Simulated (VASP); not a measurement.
These are PBE GGA with D3 dispersion (Becke-Johnson damping), VASP's PBE PAW potentials (set 64) (plane waves; VASP) values and carry that method's errors.

The input files of a VASP run:

**POSCAR**
```
MoSe2
1
    3.2773484303     0.0000000000     0.0000000000
   -1.6386742152     2.8382674144     0.0000000000
    0.0000000000     0.0000000000    12.7248240298
Mo Se
2 4
Direct
  0.6666670000   0.3333330000   0.7500000000
  0.3333330000   0.6666670000   0.2500000000
  0.6666670000   0.3333330000   0.3790000000
  0.3333330000   0.6666670000   0.8790000000
  0.3333330000   0.6666670000   0.6210000000
  0.6666670000   0.3333330000   0.1210000000
```

### INCAR
```
SYSTEM=MoSe2
PREC=Normal; ENCUT=400; LREAL=F
LASPH=T
EDIFF=1E-5; NELM=100; NELMIN=4
ALGO=Fast; LMAXMIX=4
ISMEAR=0; SIGMA=0.05
GGA=PE; IVDW=12
IBRION=2; NSW=20; ISIF=2
EDIFFG=-0.03
LWAVE=F; LCHARG=F
```

### KPOINTS
```
K-points
0
gamma
10 10 3
```

POTCAR, in this order: Mo_sv Se (PBE.64 set). Program: vasp_std.

The run wrote:

OSZICAR:
```
       N       E                     dE             d eps       ncg     rms          rms(c)
DAV:   1     0.377065030734E+03    0.37707E+03   -0.25664E+04  2008   0.128E+03
DAV:   2    -0.205186512684E+02   -0.39758E+03   -0.38870E+03  2196   0.347E+02
DAV:   3    -0.411713548980E+02   -0.20653E+02   -0.20526E+02  2151   0.680E+01
DAV:   4    -0.416284521578E+02   -0.45710E+00   -0.45531E+00  2152   0.943E+00
DAV:   5    -0.416368285572E+02   -0.83764E-02   -0.83720E-02  2169   0.122E+00    0.267E+01
RMM:   6    -0.402252791772E+02    0.14115E+01   -0.12737E+01  1831   0.159E+01    0.762E+00
RMM:   7    -0.398035484538E+02    0.42173E+00   -0.20329E+00  1745   0.642E+00    0.540E+00
RMM:   8    -0.397560362556E+02    0.47512E-01   -0.59027E-01  1749   0.366E+00    0.654E-01
RMM:   9    -0.397640106557E+02   -0.79744E-02   -0.16443E-01  1936   0.133E+00    0.579E-01
RMM:  10    -0.397608488489E+02    0.31618E-02   -0.43598E-02  1789   0.952E-01    0.186E-01
RMM:  11    -0.397605374851E+02    0.31136E-03   -0.75100E-03  1903   0.346E-01    0.442E-02
RMM:  12    -0.397606970559E+02   -0.15957E-03   -0.16438E-03  2022   0.117E-01    0.165E-02
RMM:  13    -0.397607258487E+02   -0.28793E-04   -0.31740E-04  1657   0.491E-02    0.933E-03
RMM:  14    -0.397607282207E+02   -0.23720E-05   -0.74725E-05  1356   0.244E-02
   1 F= -.42636762E+02 E0= -.42636762E+02  d E =-.426368E+02
       N       E                     dE             d eps       ncg     rms          rms(c)
DAV:   1    -0.397910072236E+02   -0.30281E-01   -0.32830E+00  1820   0.689E+00    0.139E+00
RMM:   2    -0.398008735439E+02   -0.98663E-02   -0.13003E-01  1741   0.145E+00    0.626E-01
RMM:   3    -0.398022683921E+02   -0.13948E-02   -0.14976E-02  1789   0.535E-01    0.289E-01
RMM:   4    -0.398024160701E+02   -0.14768E-03   -0.23009E-03  1860   0.205E-01    0.824E-02
RMM:   5    -0.398024547717E+02   -0.38702E-04   -0.59372E-04  1713   0.913E-02    0.405E-02
RMM:   6    -0.398024563244E+02   -0.15527E-05   -0.99136E-05  1502   0.359E-02
   2 F= -.42678587E+02 E0= -.42678587E+02  d E =-.418249E-01
       N       E                     dE             d eps       ncg     rms          rms(c)
DAV:   1    -0.398029025024E+02   -0.44773E-03   -0.68134E-02  2121   0.988E-01    0.199E-01
RMM:   2    -0.398030918449E+02   -0.18934E-03   -0.26009E-03  1579   0.205E-01    0.880E-02
RMM:   3    -0.398031172117E+02   -0.25367E-04   -0.30551E-04  1539   0.770E-02    0.418E-02
RMM:   4    -0.398031171428E+02    0.68955E-07   -0.50503E-05  1359   0.306E-02
   3 F= -.42679263E+02 E0= -.42679263E+02  d E =-.425012E-01
```

File OUTCAR:
```
------------------------ aborting loop because EDIFF is reached ----------------------------------------
 Edisp (eV)   -2.87615
  FORCE on cell =-STRESS in cart. coord.  units (eV):
  Direction    XX          YY          ZZ          XY          YZ          ZX
  --------------------------------------------------------------------------------------
  Total      -0.10147    -0.10147    -0.12837     0.00000     0.00000    -0.00000
  in kB      -1.37353    -1.37353    -1.73756     0.00000     0.00000    -0.00000
  external pressure =       -1.49 kB  Pullay stress =        0.00 kB
  volume of cell :      118.37
      direct lattice vectors                 reciprocal lattice vectors
     3.277348430  0.000000000  0.000000000     0.305124713  0.176163809  0.000000000
    -1.638674215  2.838267414  0.000000000     0.000000000  0.352327619  0.000000000
     0.000000000  0.000000000 12.724824030     0.000000000  0.000000000  0.078586548
  FREE ENERGIE OF THE ION-ELECTRON SYSTEM (eV)
  ---------------------------------------------------
  free  energy   TOTEN  =       -42.6792633180 eV

  energy  without entropy=      -42.6792633180  energy(sigma->0) =      -42.67926332

 reached required accuracy - stopping structural energy minimisation
```
(Selected blocks of OUTCAR.)

CONTCAR:
```
MoSe2
   1.00000000000000
     3.2773484303000000    0.0000000000000000    0.0000000000000000
    -1.6386742152000000    2.8382674144000002    0.0000000000000000
     0.0000000000000000    0.0000000000000000   12.7248240298000006
  Mo              Se
     2     4
Direct
     0.6666669999999968    0.3333330000000032    0.7500000000000000
     0.3333330000000032    0.6666669999999968    0.2500000000000000
     0.6666669999999968    0.3333330000000032    0.3817085829862502
     0.3333330000000032    0.6666669999999968    0.8817085829862502
     0.3333330000000032    0.6666669999999968    0.6182914170137498
     0.6666669999999968    0.3333330000000032    0.1182914170137498
```

The compound is MoSe2 in the 2H layered structure. This run relaxes the ions in a fixed cell. Symmetry was kept, so distortions that lower it aren't found.
